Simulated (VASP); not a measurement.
InBiO4:

```xyz
6
Lattice="0.0000 3.4784 3.4784 3.4784 0.0000 3.4784 3.4784 3.4784 0.0000" Properties=species:S:1:pos:R:3 pbc="T T T"
In    0.0000    0.0000    0.0000
Bi    5.2177    5.2177    5.2177
O     2.6072    2.6072    2.6072
O     2.6072    4.3496    4.3496
O     4.3496    2.6072    4.3496
O     4.3496    4.3496    2.6072
```

The cell was built by a generator and needn't be a form met in nature.

```yaml
Program: VASP 6.6.1
Task: relaxation of cell and atoms
Functional: PBE
Potentials_or_basis: VASP PAW PBE potentials, release 64 (In_d, Bi_d, O)
Cutoff: 520 eV
k_mesh: 4 × 4 × 4
Occupations: gaussian, width 0.15 eV
Spin: no spin polarisation
```

At the start: pressure -6.8 GPa; volume 14.03 Å³/atom.

Where does the relaxation end?

Over 6 steps the energy falls by 27.3 meV/atom and the volume is 13.00 Å³/atom (-7.3 %); space group F-43m (No. 216, to 0.05 Å).

The path:
```tsv
step	energy change (eV)	largest force (eV/Å)	pressure (GPa)	volume (Å³)
1	0.0000	0.2641	-6.79	84.17
2	-0.1471	0.2549	1.20	77.14
3	-0.1489	0.2593	0.55	77.79
4	-0.1488	0.2608	0.07	77.98
5	-0.1591	0.1553	0.00	77.98
6	-0.1641	0.0148	0.03	77.99
```

Final structure:
```
In Bi O
1.0
     0.00000    3.39108    3.39108
     3.39108    0.00000    3.39108
     3.39108    3.39108    0.00000
In Bi O
1 1 4
Direct
  0.00000 0.00000 0.00000
  0.75000 0.75000 0.75000
  0.37124 0.37124 0.37124
  0.88627 0.37124 0.37124
  0.37124 0.88627 0.37124
  0.37124 0.37124 0.88627
```

Caveat: the k mesh is coarse (spacing up to 0.39 Å⁻¹), so the values aren't converged.

Time and hardware: the PBE cell relaxation behind this (6 atoms in its input) took 38 s (wall time) on one MPI rank of Intel Xeon Platinum 8488C (Sapphire Rapids). Launch command: `mpirun -np 1 vasp_std > vasp.out`. The host was shared, so the time is rough.
